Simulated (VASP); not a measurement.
# BaAl2 (Fm-3m) in VASP: a series of runs

BaAl2 is run at these levels: PBE; tasks: single point.

Everything below comes from runs of VASP 6.6.1. Logs are shortened: lines on timing, memory, paths and dates and some standing lists are left out, and cuts for length are marked.

## (1) The cell of the first run

It takes space group Fm-3m (No. 225, cubic). The conventional cell has a = 7.543 Å, b = 7.543 Å, c = 7.543 Å, α = 90.00°, β = 90.00°, γ = 90.00°. Within 4.3 Å of Ba (site symmetry m-3m) lie 8 Al at 3.27 Å. Within 4.3 Å of Al (site symmetry -43m) lie 4 Ba at 3.27 Å and 6 Al at 3.77 Å.

The cell was generated, and may not be a known phase.

## (2) Single point, PBE

The input, INCAR:

```
  ALGO = Normal
  EDIFF = 1E-6
  ENCUT = 500
  GGA = PE
  GGA_COMPAT = F
  ISIF = 2
  ISMEAR = 0
  LASPH = T
  LCHARG = T
  LELF = T
  LREAL = F
  LVHAR = T
  LWAVE = F
  NBANDS = 15
  NELM = 120
  PREC = Accurate
  SIGMA = 0.1
```

The input, KPOINTS:

```
k-points
0
Gamma
  10 10 10
```

The input, POSCAR:

```
BaAl2
1.0
    0.0000000000      3.7713821872      3.7713821872
    3.7713821872      0.0000000000      3.7713821872
    3.7713821872      3.7713821872      0.0000000000
Ba Al
1 2
Direct
    0.0000000000      0.0000000000      0.0000000000
    0.2500000000      0.2500000000      0.2500000000
    0.7500000000      0.7500000000      0.7500000000
```

Potentials or basis: VASP PAW PBE potentials, release 64 (Ba_sv, Al).

On the command line:

```bash
$ cat potpaw_PBE.64/Ba_sv/POTCAR potpaw_PBE.64/Al/POTCAR > POTCAR
$ mpirun -np 1 vasp_std > vasp.out
```

OUTCAR:

```text
EDIFF = 1E-6
   ENCUT = 500
   GGA = PE
   ISIF = 2
   ISMEAR = 0
   LASPH = T
   LREAL = F
   NELM = 120
   PREC = Accurate

 ion  position               nearest neighbor table
   1  0.000  0.000  0.000-   3 3.27   3 3.27   3 3.27   2 3.27   3 3.27   2 3.27   2 3.27   2 3.27

   2  0.250  0.250  0.250-   1 3.27   1 3.27   1 3.27   1 3.27
   3  0.750  0.750  0.750-   1 3.27   1 3.27   1 3.27   1 3.27

  LATTYP: Found a face centered cubic cell.
 ALAT       =     7.5427643744

  Lattice vectors:

 A1 = (   0.0000000000,   3.7713821872,   3.7713821872)
 A2 = (   3.7713821872,   0.0000000000,   3.7713821872)
 A3 = (   3.7713821872,   3.7713821872,   0.0000000000)

Analysis of symmetry for initial positions (statically):
=====================================================================
 Subroutine PRICEL returns:
 Original cell was already a primitive cell.

 Routine SETGRP: Setting up the symmetry group for a
 face centered cubic supercell.

 Subroutine GETGRP returns: Found 48 space group operations
 (whereof 48 operations were pure point group operations)
 out of a pool of 48 trial point group operations.

The static configuration has the point symmetry O_h .

Analysis of symmetry for dynamics (positions and initial velocities):
=====================================================================
 Subroutine PRICEL returns:
 Original cell was already a primitive cell.

 Routine SETGRP: Setting up the symmetry group for a
 face centered cubic supercell.

 Subroutine GETGRP returns: Found 48 space group operations
 (whereof 48 operations were pure point group operations)
 out of a pool of 48 trial point group operations.

The dynamic configuration has the point symmetry O_h .

 Subroutine INISYM returns: Found 48 space group operations
 (whereof 48 operations are pure point group operations),
 and found     1 'primitive' translations

----------------------------------------------------------------------------------------

                                     Primitive cell

  volume of cell :     107.2832

  direct lattice vectors                    reciprocal lattice vectors
     0.000000000  3.771382187  3.771382187    -0.132577388  0.132577388  0.132577388
     3.771382187  0.000000000  3.771382187     0.132577388 -0.132577388  0.132577388
     3.771382187  3.771382187  0.000000000     0.132577388  0.132577388 -0.132577388

  length of vectors
     5.333539838  5.333539838  5.333539838     0.229630772  0.229630772  0.229630772

  position of ions in fractional coordinates (direct lattice)
     0.000000000  0.000000000  0.000000000
     0.250000000  0.250000000  0.250000000
     0.750000000  0.750000000  0.750000000

  ion indices of the primitive-cell ions
   primitive index   ion index
                 1           1
                 2           2
                 3           3

----------------------------------------------------------------------------------------

 KPOINTS: k-points

Automatic generation of k-mesh.
 Grid dimensions read from file:
 generate k-points for:   10   10   10

 Generating k-lattice:

  Cartesian coordinates                     Fractional coordinates (reciprocal lattice)
    -0.013257739  0.013257739  0.013257739     0.100000000  0.000000000  0.000000000
     0.013257739 -0.013257739  0.013257739     0.000000000  0.100000000  0.000000000
     0.013257739  0.013257739 -0.013257739     0.000000000  0.000000000  0.100000000

  Length of vectors
     0.022963077  0.022963077  0.022963077

  Shift w.r.t. Gamma in fractional coordinates (k-lattice)
     0.000000000  0.000000000  0.000000000

 Subroutine IBZKPT returns following result:
 ===========================================

 Found     47 irreducible k-points:

 Following reciprocal coordinates:
            Coordinates               Weight
  0.000000  0.000000  0.000000      1.000000
  0.100000  0.000000  0.000000      8.000000
  0.200000  0.000000  0.000000      8.000000
  0.300000  0.000000  0.000000      8.000000
  0.400000  0.000000  0.000000      8.000000
  0.500000  0.000000  0.000000      4.000000
[... 16 lines left out ...]
  0.300000  0.300000  0.000000      6.000000
  0.400000  0.300000  0.000000     24.000000
 [... further k-points ...]
   k-points           NKPTS =     47   k-points in BZ     NKDIM =     47   number of bands    NBANDS=     15
   number of dos      NEDOS =    301   number of ions     NIONS =      3
   total plane-waves  NPLWV =  64000
   dimension x,y,z NGX =    40 NGY =   40 NGZ =   40
   dimension x,y,z NGXF=    80 NGYF=   80 NGZF=   80
   ions per type =               1   2
   NGX,Y,Z   is equivalent  to a cutoff of  12.47, 12.47, 12.47 a.u.
   NGXF,Y,Z  is equivalent  to a cutoff of  24.94, 24.94, 24.94 a.u.
 SYSTEM =  unknown system
   PREC   = accura    normal or accurate (medium, high low for compatibility)
   ISTART =      0    job   : 0-new  1-cont  2-samecut
   ICHARG =      2    charge: 1-file 2-atom 10-const
   ISPIN  =      1    spin polarized calculation?
   LNONCOLLINEAR =      F non collinear calculations
   LSORBIT =      F    spin-orbit coupling
   LASPH  =      T    aspherical Exc in radial PAW
   ENCUT  =  500.0 eV  36.75 Ry    6.06 a.u.   9.72  9.72  9.72*2*pi/ulx,y,z
   NELM   =    120;   NELMIN=  2; NELMDL= -5     # of ELM steps
   EDIFF  = 0.1E-05   stopping-criterion for ELM
   LREAL  =      F    real-space projection
   EDIFFG = 0.1E-04   stopping-criterion for IOM
   NSW    =      0    number of steps for IOM
   IBRION =     -1    ionic relax: 0-MD 1-quasi-New 2-CG
   NFREE  =      0    steps in history (QN), initial steepest desc. (CG)
   ISIF   =      2    stress and relaxation
   ISYM   =      2    0-nonsym 1-usesym 2-fastsym
   POTIM  = 0.5000    time-step for ionic-motion
   TEBEG  =    0.0;   TEEND  =   0.0 temperature during run
   PSTRESS=    0.0 pullay stress
   NELECT =      16.0000    total number of electrons
   NUPDOWN=      -1.0000    fix difference up-down
   EMIN   =  10.00;   EMAX   =-10.00  energy-range for DOS
   EFERMI =   0.00;   METHOD = LEGACY
   ISMEAR =     0;   SIGMA  =   0.10  broadening in eV -4-tet -1-fermi 0-gaus
   EFERMI_NEDOS =   21; number of points for ismear=-14 and -15
   IALGO  =     38    algorithm
   IMIX   =      4    mixing-type and parameters
     AMIX     =   0.40;   BMIX     =  1.00
     AMIX_MAG =   1.60;   BMIX_MAG =  1.00
  volume/ion in A,a.u.               =      35.76       241.33
  Fermi-wavevector in a.u.,A,eV,Ry     =   0.868169  1.640602 10.254948  0.753717
  Thomas-Fermi vector in A             =   1.986809
   LORBIT       =      0    0 simple, 1 ext, 2 COOP (PROOUT), +10 PAW based schemes
   GGA     = PE    functional components
   LHFCALC =     F    Hartree Fock is set to
   AEXX    =    0.0000 exact exchange contribution
   IVDW    =     0    specifies the selected vdW correction
   LEPSILON=     F    determine dielectric tensor
   LRPA    =     F    only Hartree local field effects (RPA)
 non-spin polarized calculation
 Gauss-broadening in eV      SIGMA  =   0.10
  energy-cutoff  :      500.00
  volume of cell :      107.28
 maximum number of plane-waves:      2764
   NGX = 19   NGY = 19   NGZ = 19

 number of electron      16.0000000 magnetization

 Free energy of the ion-electron system (eV)
  ---------------------------------------------------
  ext. energy  EPLUGINS =         0.00000000
  ---------------------------------------------------
  free energy    TOTEN  =        -7.49592694 eV

  energy without entropy =       -7.48518139  energy(sigma->0) =       -7.49055416

 E-fermi :   2.2349     XC(G=0):  -8.1037

 val. band max:        2.1997001708   @ k =  -0.2000   0.3000   0.1000
 cond. band min:       2.2384438386   @ k =  -0.4000   0.2000   0.0000
 fundamental gap:      0.0387436677
 Fermi energy:         2.2348582995

 k-point     1 :       0.0000    0.0000    0.0000
  band No.  band energies     occupation
      1     -25.1949      2.00000
      2     -10.5286      2.00000
      3     -10.5286      2.00000
      4     -10.5286      2.00000
      5      -3.6690      2.00000
      6       0.4799      2.00000
      7       1.3657      2.00000
      8       1.3657      2.00000
      9       1.3657      2.00000
     10       4.5909      0.00000
     11       4.5909      0.00000
     12       5.6996      0.00000
     13       5.6996      0.00000
     14       5.6996      0.00000
     15       8.2364      0.00000

 k-point     2 :       0.1000    0.0000    0.0000
  band No.  band energies     occupation
      1     -25.1943      2.00000
      2     -10.5478      2.00000
      3     -10.5310      2.00000
      4     -10.5310      2.00000
      5      -3.5691      2.00000
      6       0.0310      2.00000
      7       1.4246      2.00000
      8       1.4246      2.00000
      9       1.9233      1.99999
     10       4.2959      0.00000
     11       4.2959      0.00000
     12       5.5249      0.00000
     13       6.1356      0.00000
     14       6.1356      0.00000
     15       7.5732      0.00000

 k-point     3 :       0.2000    0.0000    0.0000
  band No.  band energies     occupation
      1     -25.1928      2.00000
      2     -10.5969      2.00000
      3     -10.5373      2.00000
      4     -10.5373      2.00000
      5      -3.2929      2.00000
      6      -0.5511      2.00000
      7       1.5782      2.00000
      8       1.5782      2.00000
      9       2.7676      0.00000
     10       3.9184      0.00000
     11       3.9184      0.00000
     12       5.1275      0.00000
     13       6.6122      0.00000
     14       6.7382      0.00000
     15       6.7382      0.00000
[... 343 lines left out ...]
 k-point    23 :       0.3000    0.3000    0.0000
  band No.  band energies     occupation
      1     -25.1895      2.00000
      2     -10.6594      2.00000
      3     -10.5689      2.00000
      4     -10.5689      2.00000
      5      -2.5724      2.00000
      6      -1.2063      2.00000
      7       1.6416      2.00000
      8       1.9354      1.99998
      9       1.9354      1.99998
     10       4.6758      0.00000
     11       5.3722      0.00000
     12       5.4312      0.00000
     13       5.4312      0.00000
     14       5.5841      0.00000
     15       7.5413      0.00000

 k-point    24 :       0.4000    0.3000    0.0000
  band No.  band energies     occupation
      1     -25.1883      2.00000
      2     -10.6846      2.00000
      3     -10.5828      2.00000
      4     -10.5760      2.00000
      5      -2.2172      2.00000
      6      -1.3896      2.00000
      7       1.1873      2.00000
      8       2.1198      1.89629
      9       2.1281      1.86888
     10       4.7121      0.00000
     11       4.8705      0.00000
     12       5.3960      0.00000
     13       5.6444      0.00000
     14       5.6542      0.00000
     15       7.6526      0.00000

 [... further k-points ...]

------------------------ aborting loop because EDIFF is reached ----------------------------------------

  FORCE on cell =-STRESS in cart. coord.  units (eV):
  Direction    XX          YY          ZZ          XY          YZ          ZX
  --------------------------------------------------------------------------------------
  -------------------------------------------------------------------------------------
  Total        0.1032592      0.1032592      0.1032592      0.0000000      0.0000000      0.0000000
  in kB        1.5420829      1.5420829      1.5420829      0.0000000      0.0000000      0.0000000
  external PRESSURE =       1.5420829 kB  Pullay stress =       0.0000000 kB

 VOLUME and BASIS-vectors are now :
 -----------------------------------------------------------------------------
  energy-cutoff  :      500.00
  volume of cell :      107.28
      direct lattice vectors                 reciprocal lattice vectors
     0.000000000  3.771382187  3.771382187    -0.132577388  0.132577388  0.132577388
     3.771382187  0.000000000  3.771382187     0.132577388 -0.132577388  0.132577388
     3.771382187  3.771382187  0.000000000     0.132577388  0.132577388 -0.132577388

 POSITION                                       TOTAL-FORCE (eV/Angst)
 -----------------------------------------------------------------------------------
      0.00000      0.00000      0.00000        -0.000000     -0.000000     -0.000000
      1.88569      1.88569      1.88569        -0.000000     -0.000000      0.000000
      5.65707      5.65707      5.65707         0.000000      0.000000      0.000000
 -----------------------------------------------------------------------------------
    total drift:                               -0.000000      0.000000      0.000000

  FREE ENERGIE OF THE ION-ELECTRON SYSTEM (eV)
  ---------------------------------------------------
  free  energy   TOTEN  =        -7.4959269368 eV

  energy  without entropy=       -7.4851813879  energy(sigma->0) =       -7.49055416
```

It took 42 s on 1 thread of Intel Xeon 8481C, shared host; peak memory 0.28 GiB.

Results:

```
Free energy            : -7.4959 eV
Pressure               : 0.2 GPa
Band gap on the k mesh : zero (bands 8 and 9 overlap by 1.15 eV)
```

Levels at points of the mesh, in eV from the Fermi level:
| k point | band 5 | band 6 | band 7 | band 8 | band 9 | band 10 | band 11 | band 12 |
| --- | --- | --- | --- | --- | --- | --- | --- | --- |
| (0.00, 0.00, 0.00) | -5.90 | -1.75 | -0.87 | -0.87 | -0.87 | 2.36 | 2.36 | 3.46 |
| (0.50, 0.00, 0.00) | -4.64 | -3.61 | -0.34 | -0.34 | 1.33 | 1.44 | 1.78 | 1.78 |
| (0.50, 0.50, 0.00) | -3.84 | -3.76 | -1.97 | 0.28 | 0.28 | 2.14 | 2.14 | 2.48 |

Caveat: spin-orbit coupling is left out, which moves the levels of the heavy elements.

[end of part 1 of 2]

The gap in the log of VASP goes by the Fermi energy; the results here count the filled bands.